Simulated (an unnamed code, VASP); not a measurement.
# One calculation of TlB, two programs

```xyz
2
Lattice="0.0000 2.9123 2.9123 2.9123 0.0000 2.9123 2.9123 2.9123 0.0000" Properties=species:S:1:pos:R:3 pbc="T T T"
Tl    4.3684    4.3684    4.3684
B     0.0000    0.0000    0.0000
```

The cell was built by a generator and needn't be a form met in nature.

Alike in both runs: task relaxation of cell and atoms; functional PBE; k mesh 8 × 8 × 8; occupations fermi-dirac, width 0.05 eV; no spin polarisation.

```csv
,VASP,unnamed code
version,VASP 6.6.1,unnamed code
potentials or method,"VASP PAW PBE potentials, release 64 (Tl_d, B)",unnamed-code PAW
plane-wave cutoff (eV),600,420
valence electrons in the cell,16,16
```

The unnamed code gave:

* gap on the k mesh at the Fermi level, each at its own relaxed structure (eV): none
* relaxed volume (Å³/atom): 20.62
* relaxed cell length with the largest relative difference (Å): 3.878
* energy change over the relaxation (meV/atom): -98

Which values does VASP return?

gap on the k mesh at the Fermi level, each at its own relaxed structure (eV): none; relaxed volume (Å³/atom): 20.60; relaxed cell length with the largest relative difference (Å): 3.877; energy change over the relaxation (meV/atom): -98.

A gap of «none» marks a metal or a gap that the smearing closes.

Caveats: the volume moved by over 15 %; the plane-wave basis is chosen anew once the cell has moved, so the energies of steps on either side of that aren't comparable (unnamed code). The runs have no spin-orbit coupling, so splittings on Tl are missing.

Time and hardware:

- unnamed code: 6.5 s of wall time on 2 threads of an Arm Neoverse V2, started by `dft run input.yaml --threads 2 --pin off --max-ram 5632MiB --backend cpu --events-out ev --progress --plain --runs-dir out`.

Each time is that of a single run on a host shared with other jobs, which can slow it. The unnamed code's time covers its whole relaxation, of 7 steps. The unnamed code was a development build. These times show the scale of the cost.
